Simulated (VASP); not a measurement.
All values below come from PBE GGA with D3 dispersion (zero damping), VASP's PBE PAW potentials (set 64) (plane waves; VASP).

A VASP calculation is set up with these files.

File POSCAR:
```
HfB2
1
    1.5631832810    -2.7075130933    -0.0000000000
    1.5631832810     2.7075130933    -0.0000000000
    0.0000000000    -0.0000000000     3.4677290978
Hf B
1 2
Direct
  0.0000000000   0.0000000000   1.0000000000
  0.3333330000   0.6666670000   0.5000000000
  0.6666670000   0.3333330000   0.5000000000
```

**INCAR**
```
ALGO = Normal
EDIFF = 1E-6
EDIFFG = -0.02
ENCUT = 520
GGA = PE
IBRION = 2
ISIF = 3
ISMEAR = 1
IVDW = 11
LASPH = .True.
LCHARG = .False.
LMAXMIX = 6
LREAL = .False.
LWAVE = .False.
NELM = 100
NSW = 60
PREC = Accurate
SIGMA = 0.1
SYSTEM = HfB2
```

KPOINTS:
```
Automatic mesh
0
Gamma
10 10 8
0 0 0
```

POTCAR, in this order: Hf_pv B (PBE.64 set). Program: vasp_std.

Output

**OSZICAR**
```
       N       E                     dE             d eps       ncg     rms          rms(c)
DAV:   1     0.278359103909E+02    0.27836E+02   -0.84157E+03  1680   0.127E+03
DAV:   2    -0.270924071889E+02   -0.54928E+02   -0.51423E+02  2024   0.238E+02
DAV:   3    -0.287707171130E+02   -0.16783E+01   -0.16541E+01  2216   0.323E+01
DAV:   4    -0.287846622809E+02   -0.13945E-01   -0.13922E-01  2040   0.314E+00
DAV:   5    -0.287847927230E+02   -0.13044E-03   -0.13042E-03  2156   0.255E-01    0.536E+01
DAV:   6    -0.265076087635E+02    0.22772E+01   -0.52258E+00  2012   0.152E+01    0.392E+01
DAV:   7    -0.264617845951E+02    0.45824E-01   -0.16289E+00  2084   0.893E+00    0.118E+01
DAV:   8    -0.263957779481E+02    0.66007E-01   -0.45335E-01  1992   0.476E+00    0.181E+00
DAV:   9    -0.263918395040E+02    0.39384E-02   -0.29348E-02  1968   0.135E+00    0.245E-01
DAV:  10    -0.263918172020E+02    0.22302E-04   -0.77436E-04  2056   0.238E-01    0.345E-01
DAV:  11    -0.263918173128E+02   -0.11082E-06   -0.99076E-05  2024   0.794E-02    0.169E-01
DAV:  12    -0.263918131169E+02    0.41959E-05   -0.10550E-05  2076   0.284E-02    0.231E-02
DAV:  13    -0.263918133118E+02   -0.19486E-06   -0.40330E-07  1200   0.647E-03
   1 F= -.27177717E+02 E0= -.27177542E+02  d E =-.271777E+02
       N       E                     dE             d eps       ncg     rms          rms(c)
DAV:   1    -0.263925322846E+02   -0.71917E-03   -0.11974E-02  1796   0.962E-01    0.210E-01
DAV:   2    -0.263924392409E+02    0.93044E-04   -0.17459E-04  2032   0.122E-01    0.773E-02
DAV:   3    -0.263923951181E+02    0.44123E-04   -0.45016E-05  2036   0.564E-02    0.325E-02
DAV:   4    -0.263923920105E+02    0.31077E-05   -0.55751E-06  2200   0.199E-02    0.215E-02
DAV:   5    -0.263923915831E+02    0.42734E-06   -0.39736E-07  1020   0.517E-03
   2 F= -.27177815E+02 E0= -.27177643E+02  d E =-.977929E-04
```

OUTCAR:
```
------------------------ aborting loop because EDIFF is reached ----------------------------------------
 Edisp (eV)   -0.78542
  FORCE on cell =-STRESS in cart. coord.  units (eV):
  Direction    XX          YY          ZZ          XY          YZ          ZX
  --------------------------------------------------------------------------------------
  Total      -0.01233    -0.01233    -0.02144     0.00000    -0.00000    -0.00000
  in kB      -0.67244    -0.67244    -1.16937     0.00000    -0.00000    -0.00000
  external pressure =       -0.84 kB  Pullay stress =        0.00 kB
  volume of cell :       29.38
      direct lattice vectors                 reciprocal lattice vectors
     1.562442497 -2.706230018 -0.000000000     0.320011777 -0.184758870 -0.000000000
     1.562442497  2.706230018  0.000000000     0.320011777  0.184758870 -0.000000000
     0.000000000  0.000000000  3.473911014     0.000000000 -0.000000000  0.287859993
 POSITION                                       TOTAL-FORCE (eV/Angst)
 -----------------------------------------------------------------------------------
      1.56244     -2.70623     -0.00000         0.000000      0.000000     -0.000000
      1.56244      0.90208      1.73696         0.000000      0.000000     -0.000000
      1.56244     -0.90208      1.73696        -0.000000     -0.000000      0.000000
 -----------------------------------------------------------------------------------
    total drift:                                0.000000     -0.000000     -0.000000
  FREE ENERGIE OF THE ION-ELECTRON SYSTEM (eV)
  ---------------------------------------------------
  free  energy   TOTEN  =       -27.1778146421 eV

  energy  without entropy=      -27.1772987092  energy(sigma->0) =      -27.17764266

 reached required accuracy - stopping structural energy minimisation
```
(Selected blocks of OUTCAR.)

File CONTCAR:
```
HfB2
   1.00000000000000
     1.5624424973971549   -2.7062300181367993   -0.0000000000000000
     1.5624424973971549    2.7062300181367993    0.0000000000000000
     0.0000000000000000    0.0000000000000000    3.4739110136250608
  Hf              B
     1     2
Direct
     1.0000000000000000    0.0000000000000000    0.0000000000000000
     0.3333330000000032    0.6666669999999968    0.5000000000000000
     0.6666669999999968    0.3333330000000032    0.5000000000000000
```

### OUTCAR
```
 val. band max:        7.5919821600   @ k =   0.2000   0.2000   0.1250

 cond. band min:       7.8746148926   @ k =   0.0000   0.0000   0.2500


 Fermi energy:         7.6147054669

 k-point     1 :       0.0000    0.0000    0.0000
  band No.  band energies     occupation
      1     -22.8429      2.00000
      2     -22.3321      2.00000
      3     -22.3321      2.00000
      4      -6.0588      2.00000
      5       4.7113      2.00000
      6       4.8619      2.00000
      7       4.8620      2.00000
      8       4.9557      2.00000
      9      11.8461      0.00000
     10      11.8461      0.00000
     11      12.4533      0.00000
     12      12.4533      0.00000

 k-point     2 :       0.1000    0.0000    0.0000
  band No.  band energies     occupation
      1     -22.8296      2.00000
      2     -22.4135      2.00000
      3     -22.3501      2.00000
      4      -5.8407      2.00000
      5       4.2632      2.00000
      6       4.7692      2.00000
      7       4.8483      2.00000
      8       4.9299      2.00000
      9      11.0944      0.00000
     10      11.6774      0.00000
     11      11.6933      0.00000
     12      12.0953      0.00000

 k-point     3 :       0.2000    0.0000    0.0000
  band No.  band energies     occupation
      1     -22.7948      2.00000
      2     -22.6207      2.00000
      3     -22.3968      2.00000
      4      -5.2205      2.00000
      5       2.9301      2.00000
      6       4.3544      2.00000
      7       4.7605      2.00000
      8       5.3739      2.00000
      9       9.9640      0.00000
     10      11.3252      0.00000
     11      11.5267      0.00000
     12      11.9915      0.00000

 k-point     4 :       0.3000    0.0000    0.0000
  band No.  band energies     occupation
      1     -22.8663      2.00000
      2     -22.7513      2.00000
      3     -22.4538      2.00000
      4      -4.2781      2.00000
      5       1.3926      2.00000
      6       3.9424      2.00000
...
```

Unless said otherwise, spin-orbit coupling is left out, though it shifts the bands of the heavy elements here.

The compound is HfB2 in the AlB2 type structure. This run relaxes it. It comes out as a metal: the band edges in the log are only levels on the k-mesh below and above the Fermi energy, and their distance isn't a band gap. Symmetry was kept, so distortions that lower it aren't found. The start is the result of an earlier pass.
